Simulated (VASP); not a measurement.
# YMgAg (P1) in VASP: single point with r2SCAN

Aim: the single point of YMgAg with r2SCAN.

Everything below comes from runs of VASP 6.6.1. Logs are shortened: lines on timing, memory, paths and dates and some standing lists are left out, and cuts for length are marked.

## 1. The cell of the first run

The typed cell holds 9 atoms: a = 7.841 Å, b = 7.772 Å, c = 4.226 Å, α = 90.23°, β = 90.71°, γ = 59.90°.

## 2. Single point, r2SCAN

File POSCAR:

```
YMgAg
1.0
    3.9318009300      6.7833187000     -0.0483967200
   -3.8633425400      6.7437938300     -0.0158146000
   -0.0175989000     -0.0200242000      4.2255027400
Y Ag Mg
3 3 3
Direct
    0.5861840000      0.4137380000      0.5439060000
    0.4287040000      0.9912060000      0.4631180000
    0.9859910000      0.5790200000      0.4668920000
    0.3318730000      0.3212610000      0.8779800000
    0.6886310000      0.6672140000      0.0290520000
    0.0165700000      0.9979200000      0.4704890000
    0.2142850000      0.7706590000      0.9771370000
    0.7591520000      0.0142060000      0.0504520000
    0.0297290000      0.2265830000      0.0047170000
```

File INCAR.step1:

```
PREC = Accurate
ENCUT = 520
ISMEAR = -1
SIGMA = 0.078
LREAL = F
LASPH = T
NELM = 100
NBANDS = 46
GGA = PE
ALGO = Normal
EDIFF = 1E-4
LWAVE = T
LCHARG = F
```

File INCAR.step2:

```
PREC = Accurate
ENCUT = 520
EDIFF = 1E-7
ISMEAR = -1
SIGMA = 0.078
LREAL = F
LASPH = T
NELM = 100
ALGO = Normal
ISIF = 2
LWAVE = F
LCHARG = F
METAGGA = R2SCAN
LMIXTAU = T
NBANDS = 46
ISTART = 1
```

File KPOINTS:

```
Automatic mesh
0
Gamma
  3 3 4
  0.5 0 0.5
```

Potentials or basis: VASP PAW PBE potentials, release 64 (Y_sv, Ag, Mg).

On the command line:

```console
$ cat potpaw_PBE.64/Y_sv/POTCAR potpaw_PBE.64/Ag/POTCAR potpaw_PBE.64/Mg/POTCAR > POTCAR
$ cp INCAR.step1 INCAR
$ mpirun -np 1 vasp_std > vasp.out
$ cp INCAR.step2 INCAR
$ mpirun -np 1 vasp_std > vasp.out
```

OUTCAR:

```text
PREC = Accurate
   ENCUT = 520
   EDIFF = 1E-7
   ISMEAR = -1
   LREAL = F
   LASPH = T
   NELM = 100
   ISIF = 2
   METAGGA = R2SCAN
   ISTART = 1

 ion  position               nearest neighbor table
   1  0.586  0.414  0.544-   4 2.83   5 3.20   5 3.31   6 3.32   7 3.40   8 3.41   8 3.44   9 3.58
                             4 3.70   7 3.70   9 3.81   3 3.96   2 4.03   2 4.06   3 4.22
   2  0.429  0.991  0.463-   4 2.88   5 2.96   6 3.21   8 3.22   5 3.32   9 3.32   4 3.36   7 3.57
                             9 3.57   8 3.63   7 3.67   3 3.91   1 4.03   1 4.06   3 4.13
   3  0.986  0.579  0.467-   5 2.76   4 2.97   5 3.17   9 3.24   6 3.38   8 3.41   9 3.45   4 3.50
                             7 3.53   7 3.55   8 3.83   2 3.91   1 3.96   2 4.13   1 4.22
   4  0.332  0.321  0.878-   1 2.83   9 2.87   2 2.88   3 2.97   8 3.06   7 3.16   2 3.36   3 3.50
                             1 3.70
   5  0.689  0.667  0.029-   3 2.76   2 2.96   8 3.01   9 3.12   3 3.17   1 3.20   1 3.31   2 3.32
                             7 3.39
   6  0.017  0.998  0.470-   8 2.63   7 2.68   9 2.69   7 2.70   9 2.90   8 3.16   2 3.21   1 3.32
                             3 3.38
   7  0.214  0.771  0.977-   6 2.68   6 2.70   9 3.09   8 3.11   4 3.16   5 3.39   1 3.40   3 3.53
                             3 3.55   2 3.57   2 3.67   1 3.70
   8  0.759  0.014  0.050-   6 2.63   5 3.01   4 3.06   7 3.11   6 3.16   2 3.22   9 3.28   1 3.41
                             3 3.41   1 3.44   2 3.63   3 3.83
   9  0.030  0.227  0.005-   6 2.69   4 2.87   6 2.90   7 3.09   5 3.12   3 3.24   8 3.28   2 3.32
                             3 3.45   2 3.57   1 3.58   1 3.81

  LATTYP: Found a triclinic cell.
 ALAT       =     8.8979647171
 B/A-ratio  =     1.5114366469
 C/A-ratio  =     0.4748936379
 COS(alpha) =     0.0024948684
 COS(beta)  =     0.4822250122
 COS(gamma) =     0.7584176033

  Lattice vectors:

 A1 = (   7.8127423700,   0.0595490700,  -4.2580848600)
 A2 = (  11.6584860100,  -6.7042689600,  -0.0167675200)
 A3 = (   0.0175989000,   0.0200242000,  -4.2255027400)

Analysis of symmetry for initial positions (statically):
=====================================================================
 Subroutine PRICEL returns:
 Original cell was already a primitive cell.

 Routine SETGRP: Setting up the symmetry group for a
 triclinic supercell.

 Subroutine GETGRP returns: Found  1 space group operations
 (whereof  1 operations were pure point group operations)
 out of a pool of  2 trial point group operations.

The static configuration has the point symmetry C_1 .

Analysis of symmetry for dynamics (positions and initial velocities):
=====================================================================
 Subroutine PRICEL returns:
 Original cell was already a primitive cell.

 Routine SETGRP: Setting up the symmetry group for a
 triclinic supercell.

 Subroutine GETGRP returns: Found  1 space group operations
 (whereof  1 operations were pure point group operations)
 out of a pool of  2 trial point group operations.

The dynamic configuration has the point symmetry C_1 .

 Subroutine INISYM returns: Found  1 space group operations
 (whereof  1 operations are pure point group operations),
 and found     1 'primitive' translations

----------------------------------------------------------------------------------------

                                     Primitive cell

  volume of cell :     222.7662

  direct lattice vectors                    reciprocal lattice vectors
     3.931800930  6.783318700 -0.048396720     0.127917106  0.073282418  0.000880043
    -3.863342540  6.743793830 -0.015814600    -0.128663898  0.074575886 -0.000182468
    -0.017598900 -0.020024200  4.225502740     0.000983552  0.001118451  0.236667627

  length of vectors
     7.840587566  7.772028108  4.225586834     0.147424127  0.148714474  0.236672313

  position of ions in fractional coordinates (direct lattice)
     0.586184000  0.413738000  0.543906000
     0.428704000  0.991206000  0.463118000
     0.985991000  0.579020000  0.466892000
     0.331873000  0.321261000  0.877980000
     0.688631000  0.667214000  0.029052000
     0.016570000  0.997920000  0.470489000
     0.214285000  0.770659000  0.977137000
     0.759152000  0.014206000  0.050452000
     0.029729000  0.226583000  0.004717000

  ion indices of the primitive-cell ions
   primitive index   ion index
                 1           1
                 2           2
                 3           3
                 4           4
                 5           5
                 6           6
                 7           7
                 8           8
                 9           9

----------------------------------------------------------------------------------------

 KPOINTS: Automatic mesh

Automatic generation of k-mesh.
 Grid dimensions read from file:
 generate k-points for:    3    3    4

 Generating k-lattice:

  Cartesian coordinates                     Fractional coordinates (reciprocal lattice)
     0.042639035  0.024427473  0.000293348     0.333333333  0.000000000  0.000000000
    -0.042887966  0.024858629 -0.000060823    -0.000000000  0.333333333  0.000000000
     0.000245888  0.000279613  0.059166907     0.000000000  0.000000000  0.250000000

  Length of vectors
     0.049141376  0.049571491  0.059168078

  Shift w.r.t. Gamma in fractional coordinates (k-lattice)
     0.500000000  0.000000000  0.500000000

 Subroutine IBZKPT returns following result:
 ===========================================

 Found     18 irreducible k-points:

 Following reciprocal coordinates:
            Coordinates               Weight
  0.166667 -0.000000  0.125000      2.000000
  0.500000 -0.000000  0.125000      2.000000
 -0.166667 -0.000000  0.125000      2.000000
  0.166667  0.333333  0.125000      2.000000
  0.500000  0.333333  0.125000      2.000000
 -0.166667  0.333333  0.125000      2.000000
[... 10 lines left out ...]
  0.500000 -0.333333  0.375000      2.000000
 -0.166667 -0.333333  0.375000      2.000000
   k-points           NKPTS =     18   k-points in BZ     NKDIM =     18   number of bands    NBANDS=     46
   number of dos      NEDOS =    301   number of ions     NIONS =      9
   total plane-waves  NPLWV = 115200
   dimension x,y,z NGX =    60 NGY =   60 NGZ =   32
   dimension x,y,z NGXF=   120 NGYF=  120 NGZF=   64
   ions per type =               3   3   3
   NGX,Y,Z   is equivalent  to a cutoff of  12.72, 12.83, 12.59 a.u.
   NGXF,Y,Z  is equivalent  to a cutoff of  25.44, 25.67, 25.18 a.u.
 SYSTEM =  unknown system
   PREC   = accura    normal or accurate (medium, high low for compatibility)
   ISTART =      1    job   : 0-new  1-cont  2-samecut
   ICHARG =      0    charge: 1-file 2-atom 10-const
   ISPIN  =      1    spin polarized calculation?
   LNONCOLLINEAR =      F non collinear calculations
   LSORBIT =      F    spin-orbit coupling
   LASPH  =      T    aspherical Exc in radial PAW
   ENCUT  =  520.0 eV  38.22 Ry    6.18 a.u.  14.58 14.45  7.86*2*pi/ulx,y,z
   NELM   =    100;   NELMIN=  2; NELMDL=  0     # of ELM steps
   EDIFF  = 0.1E-06   stopping-criterion for ELM
   LREAL  =      F    real-space projection
   EDIFFG = 0.1E-05   stopping-criterion for IOM
   NSW    =      0    number of steps for IOM
   IBRION =     -1    ionic relax: 0-MD 1-quasi-New 2-CG
   NFREE  =      0    steps in history (QN), initial steepest desc. (CG)
   ISIF   =      2    stress and relaxation
   ISYM   =      2    0-nonsym 1-usesym 2-fastsym
   POTIM  = 0.5000    time-step for ionic-motion
   TEBEG  =    0.0;   TEEND  =   0.0 temperature during run
   PSTRESS=    0.0 pullay stress
   NELECT =      72.0000    total number of electrons
   NUPDOWN=      -1.0000    fix difference up-down
   EMIN   =  10.00;   EMAX   =-10.00  energy-range for DOS
   EFERMI =   0.00;   METHOD = LEGACY
   ISMEAR =    -1;   SIGMA  =   0.08  broadening in eV -4-tet -1-fermi 0-gaus
   EFERMI_NEDOS =   21; number of points for ismear=-14 and -15
   IALGO  =     38    algorithm
   IMIX   =      4    mixing-type and parameters
     AMIX     =   0.40;   BMIX     =  1.00
     AMIX_MAG =   1.60;   BMIX_MAG =  1.00
  volume/ion in A,a.u.               =      24.75       167.03
  Fermi-wavevector in a.u.,A,eV,Ry     =   1.123490  2.123088 17.173682  1.262230
  Thomas-Fermi vector in A             =   2.260157
   LORBIT       =      0    0 simple, 1 ext, 2 COOP (PROOUT), +10 PAW based schemes
   METAGGA = R2SCAN    functional components
   LHFCALC =     F    Hartree Fock is set to
   AEXX    =    0.0000 exact exchange contribution
   IVDW    =     0    specifies the selected vdW correction
   LEPSILON=     F    determine dielectric tensor
   LRPA    =     F    only Hartree local field effects (RPA)
 non-spin polarized calculation
  energy-cutoff  :      520.00
  volume of cell :      222.77
 maximum number of plane-waves:      6016
 NGX is ok and might be reduce to    60
   NGX = 29   NGY = 29   NGZ = 15

 number of electron      72.0000003 magnetization

 Free energy of the ion-electron system (eV)
  ---------------------------------------------------
  ext. energy  EPLUGINS =         0.00000000
  ---------------------------------------------------
  free energy    TOTEN  =      -139.01988617 eV

  energy without entropy =     -138.84244793  energy(sigma->0) =     -138.93116705

 E-fermi :   4.0838     XC(G=0): -10.3754

 val. band max:        4.0777428105   @ k =   0.1667   0.3333   0.3750
 cond. band min:       4.0840168089   @ k =   0.5000  -0.3333   0.1250
 fundamental gap:      0.0062739984
 Fermi energy:         4.0838199422

 k-point     1 :       0.1667   -0.0000    0.1250
  band No.  band energies     occupation
      1     -40.7825      2.00000
      2     -40.6166      2.00000
      3     -40.6116      2.00000
      4     -20.0907      2.00000
      5     -20.0791      2.00000
      6     -20.0623      2.00000
[... 38 lines left out ...]
     45       6.8623      0.00000
     46       7.0545      0.00000
[... 792 lines left out ...]
      6     -20.0651      2.00000
[... 38 lines left out ...]
     45       6.3666      0.00000
     46       6.5538      0.00000

------------------------ aborting loop because EDIFF is reached ----------------------------------------

  FORCE on cell =-STRESS in cart. coord.  units (eV):
  Direction    XX          YY          ZZ          XY          YZ          ZX
  --------------------------------------------------------------------------------------
  -------------------------------------------------------------------------------------
  Total       -0.7239743     -0.7450862     -2.3221819      0.6371635      0.7074621      0.4638192
  in kB       -5.2069631     -5.3588039    -16.7015817      4.5826033      5.0882040      3.3358776
  external PRESSURE =      -9.0891162 kB  Pullay stress =       0.0000000 kB

 VOLUME and BASIS-vectors are now :
 -----------------------------------------------------------------------------
  energy-cutoff  :      520.00
  volume of cell :      222.77
      direct lattice vectors                 reciprocal lattice vectors
     3.931800930  6.783318700 -0.048396720     0.127917106  0.073282418  0.000880043
    -3.863342540  6.743793830 -0.015814600    -0.128663898  0.074575886 -0.000182468
    -0.017598900 -0.020024200  4.225502740     0.000983552  0.001118451  0.236667627

 POSITION                                       TOTAL-FORCE (eV/Angst)
 -----------------------------------------------------------------------------------
      0.69678      6.75555      2.26336         0.058664      0.681364     -0.707307
     -2.15194      9.58325      1.92048         0.048467     -0.210111      0.318407
      1.63155     10.58373      1.91598         0.347284      0.648757      0.653174
      0.04827      4.40014      3.68876        -0.197336      0.076039      1.354310
      0.12937      9.17018      0.07888        -0.310727     -0.737692     -0.837916
     -3.79844      6.83275      1.97147        -0.228273      0.001963      0.685134
     -2.15199      6.63116      4.10634         0.848267      0.048576      0.007111
      2.92906      5.24436      0.17622        -0.095257     -0.338333     -0.958689
     -0.75856      1.72960      0.01491        -0.471089     -0.170564     -0.514224
 -----------------------------------------------------------------------------------
    total drift:                               -0.000555     -0.000636     -0.000054

  FREE ENERGIE OF THE ION-ELECTRON SYSTEM (eV)
  ---------------------------------------------------
  free  energy   TOTEN  =      -139.0198861672 eV

  energy  without entropy=     -138.8424479280  energy(sigma->0) =     -138.93116705
```

It took 11 min on 1 thread of AMD EPYC 7R13 (Zen 3), shared host; peak memory 0.44 GiB.

What came out:

```yaml
Free_energy: -139.0199 eV
Pressure: -0.9 GPa
Largest_force: 1.371 eV/Å
Band_gap_on_the_k_mesh: zero (band 36 reaches 4.56 eV, above the bottom of band 37 at 3.83 eV)
```

Forces in eV/Å, atoms in the order of the input:
```
Y    0.059  0.681 -0.707
Y    0.048 -0.210  0.318
Y    0.347  0.649  0.653
Ag  -0.197  0.076  1.354
Ag  -0.311 -0.738 -0.838
Ag  -0.228  0.002  0.685
Mg   0.848  0.049  0.007
Mg  -0.095 -0.338 -0.959
Mg  -0.471 -0.171 -0.514
```

Caveat: the k points lie up to 0.37 Å⁻¹ apart; the PAW data sets were made with another functional, which shifts forces and pressure a little.
